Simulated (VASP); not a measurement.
```json
{"subject": "Ca(100) in VASP", "lattice_ang": [[3.9457, 0.0, 0.0], [0.0, 3.9457, 0.0], [0.0, 0.0, 34.74]], "atoms": [["Ca", 0.0, 0.0, 0.2591], ["Ca", 0.5, 0.5, 0.3394], ["Ca", 0.0, 0.0, 0.4197], ["Ca", 0.5, 0.5, 0.5], ["Ca", 0.0, 0.0, 0.5803], ["Ca", 0.5, 0.5, 0.6606], ["Ca", 0.0, 0.0, 0.7409]], "method": "LDA; plane waves and PAW (Ca_pv) (and 1 further level or step)", "program": "VASP 6.6.1", "settings_of_one_run": "field 0.05, PAW datasets (Ca_pv), PAW release LDA 64, 14×14×1 k-mesh, ENCUT 300 eV, ISMEAR -1, SIGMA 0.1 eV", "notes": "The cell in the plane was kept as given and was not relaxed here.", "results": {"work_function_of_the_clean_slab": "2.91 eV", "polarisability_per_area_of_the_slab_or_monolayer": "1.73 Å"}}
```

Measured cost of this study's runs, whether or not they are used above (VASP, LDA, Ca, 7 atoms, k-mesh 14×14×1, cutoff 300 eV), all on 2 MPI ranks of AMD EPYC 7R43 (Zen 3), shared host:

| run | runs | wall time |
| --- | --- | --- |
| SCF, bands and DOS | 1 | 4.8 min |
| SCF | 2 | 4.9 to 5.1 min each |

[Lines on the potential files, build, host, timing and source positions are cut from VASP's logs without a mark.]

[Logs are printed without paths, hosts, clocks, repeated set-up lines and the standing remarks that a program may print on its own settings, such as how far it seeks lower states.]

[Hosts, paths, dates, database ids (printed as entryN), source tags and the programs' standing remarks are cut or masked in the printed files.]

[Runs that stopped without an error message from VASP are left out.]

[In band tables of VASP the shares of atoms and orbitals are scaled to a sum of 1 inside the atoms' spheres.]
